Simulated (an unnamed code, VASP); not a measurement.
**TePtS in VASP and in the unnamed code**

```
Pt S Te
1.0
     3.76418    0.00000    0.00000
    -1.88209    3.25988    0.00000
     0.00000    0.00000   22.82437
Pt S Te
2 2 2
Direct
  0.00000 0.00000 0.26118
  0.00000 0.50000 0.51056
  0.33333 0.66667 0.31380
  0.33333 0.16667 0.45794
  0.66667 0.33333 0.19716
  0.66667 0.83333 0.57458
```

Alike in both runs: task single point; functional PBE; dispersion D3(BJ); k mesh 9 × 9 × 1; occupations gaussian, width 0.05 eV; no spin polarisation.

|  | VASP | unnamed code |
| --- | --- | --- |
| version | VASP 6.6.1 | unnamed code |
| potentials or method | VASP PAW PBE potentials, release 64 (Pt, S, Te) | scalar-relativistic, plane waves, PAW |
| plane-wave cutoff (eV) | 520 | 420 |
| valence electrons in the cell | 44 | 80 |

VASP gave:

* gap on the k mesh at the Fermi level (eV): 0.42
* least direct gap on the mesh (eV): 0.89
* rms of the force components (eV/Å): 0.033

Question: Estimate the unnamed code's values.

Answer: gap on the k mesh at the Fermi level (eV): 0.41; least direct gap on the mesh (eV): 0.88; rms of the force components (eV/Å): 0.038.

The two sets of potentials don't hold the same shells in valence.

Caveats: spin-orbit coupling is left out, which moves the levels of the heavy elements.

Cost of the runs:

|  | VASP | unnamed code |
| --- | --- | --- |
| wall time | not given | 47 s |
| run on | 1 core | 1 thread |
| processor | AMD EPYC 7R13 (Zen 3) | Arm Neoverse V1 |
| launch command | `mpirun -np 1 vasp_std > vasp.out` | `dft run input.yaml --threads 1 --pin off --max-ram 3072MiB --backend cpu --events-out ev --progress --plain --runs-dir out` |

Each run was timed once on a shared host, so it is rough. A time includes anything else that the run computed. The unnamed code was a development build.
